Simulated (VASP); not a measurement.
All values below come from PBE GGA with D3 dispersion (zero damping), VASP's PBE PAW potentials (set 64) (plane waves; VASP).

Input for VASP

### KPOINTS
```
k-points along high-symmetry lines
10
Line-mode
Reciprocal
  0.000000   0.000000   0.000000 ! GAMMA
 -0.000000   0.500000   0.000000 ! M

 -0.000000   0.500000   0.000000 ! M
 -0.333333   0.666667   0.000000 ! K

 -0.333333   0.666667   0.000000 ! K
  0.000000   0.000000   0.000000 ! GAMMA

  0.000000   0.000000   0.000000 ! GAMMA
  0.000000   0.000000   0.500000 ! A

  0.000000   0.000000   0.500000 ! A
 -0.000000   0.500000   0.500000 ! L

 -0.000000   0.500000   0.500000 ! L
 -0.333333   0.666667   0.500000 ! H

 -0.333333   0.666667   0.500000 ! H
  0.000000   0.000000   0.500000 ! A

 -0.000000   0.500000   0.500000 ! L
 -0.000000   0.500000   0.000000 ! M

 -0.333333   0.666667   0.500000 ! H
 -0.333333   0.666667   0.000000 ! K
```

### POSCAR
```
Y
1
    1.8064080490    -3.1287907878     0.0000000000
    1.8064080490     3.1287907878     0.0000000000
    0.0000000000    -0.0000000000     5.5544052459
Y
2
Direct
  0.3333330000   0.6666670000   0.2500000000
  0.6666670000   0.3333330000   0.7500000000
```

### INCAR
```
! general
SYSTEM =Y
PREC   =Accurate
ENCUT  =520
LREAL  =.FALSE.
LASPH  =.TRUE.
ICHARG =11

! electronic loop
EDIFF  =1E-7
NELM   =100
ALGO   =Normal
LMAXMIX=4

! smearing
ISMEAR =0
SIGMA  =0.05

! functional
GGA    =PE
IVDW   =11

! output
LWAVE  =.FALSE.
LCHARG =.FALSE.
LORBIT =11
```

POTCAR, in this order: Y_sv (PBE.64 set). Program: vasp_std. Read from the step before: CHGCAR.

The resulting files:

### OSZICAR
```
       N       E                     dE             d eps       ncg     rms          rms(c)
DAV:   1     0.916226158288E+02    0.91623E+02   -0.11860E+04  2708   0.140E+03
DAV:   2    -0.518691083001E+01   -0.96810E+02   -0.95673E+02  3345   0.292E+02
DAV:   3    -0.129561404370E+02   -0.77692E+01   -0.76113E+01  5131   0.493E+01
DAV:   4    -0.131251325612E+02   -0.16899E+00   -0.16897E+00  2927   0.827E+00
DAV:   5    -0.131306855767E+02   -0.55530E-02   -0.55529E-02  4124   0.108E+00
DAV:   6    -0.131307547055E+02   -0.69129E-04   -0.69129E-04  3158   0.117E-01
DAV:   7    -0.131307576243E+02   -0.29188E-05   -0.29183E-05  4307   0.179E-02
DAV:   8    -0.131307576960E+02   -0.71724E-07   -0.71887E-07  2743   0.233E-03
   1 F= -.13676490E+02 E0= -.13673950E+02  d E =-.508072E-02
```

**OUTCAR**
```
 val. band max:        3.2536257202   @ k =  -0.2593   0.6296   0.5000

 cond. band min:       3.3071914636   @ k =   0.0000   0.3333   0.0000



 k-point     1 :       0.0000    0.0000    0.0000
  band No.  band energies     occupation
      1     -39.3630      2.00000
      2     -39.2670      2.00000
      3     -19.7085      2.00000
      4     -19.1583      2.00000
      5     -19.1583      2.00000
      6     -19.0448      2.00000
      7     -19.0448      2.00000
      8     -18.9905      2.00000
      9      -1.5331      2.00000
     10       1.3197      2.00000
     11       4.3906      0.00000
     12       4.9736      0.00000
     13       4.9736      0.00000
     14       5.4740      0.00000
     15       5.6561      0.00000

 k-point     2 :       0.0000    0.0556    0.0000
  band No.  band energies     occupation
      1     -39.3612      2.00000
      2     -39.2664      2.00000
      3     -19.7021      2.00000
      4     -19.1705      2.00000
      5     -19.1627      2.00000
      6     -19.0579      2.00000
      7     -19.0462      2.00000
      8     -18.9938      2.00000
      9      -1.4646      2.00000
     10       1.3828      2.00000
     11       4.3059      0.00000
     12       4.7843      0.00000
     13       5.0370      0.00000
     14       5.5754      0.00000
     15       5.6225      0.00000

 k-point     3 :       0.0000    0.1111    0.0000
  band No.  band energies     occupation
      1     -39.3559      2.00000
      2     -39.2650      2.00000
      3     -19.6833      2.00000
      4     -19.2059      2.00000
      5     -19.1751      2.00000
      6     -19.0952      2.00000
      7     -19.0503      2.00000
      8     -19.0037      2.00000
      9      -1.2635      2.00000
     10       1.5628      2.00000
     11       4.0734      0.00000
     12       4.4264      0.00000
     13       5.2256      0.00000
     14       5.3785      0.00000
     15       5.6974      0.00000

...
```

The density is held fixed in this step, so its total energy and stress have no physical meaning. Y is a metal: the printed band maximum and minimum are only levels near the Fermi level at the sampled k-points, and their difference is no band gap.

The compound is Y in the hcp structure. It was relaxed first, which changed the volume by -5 %.
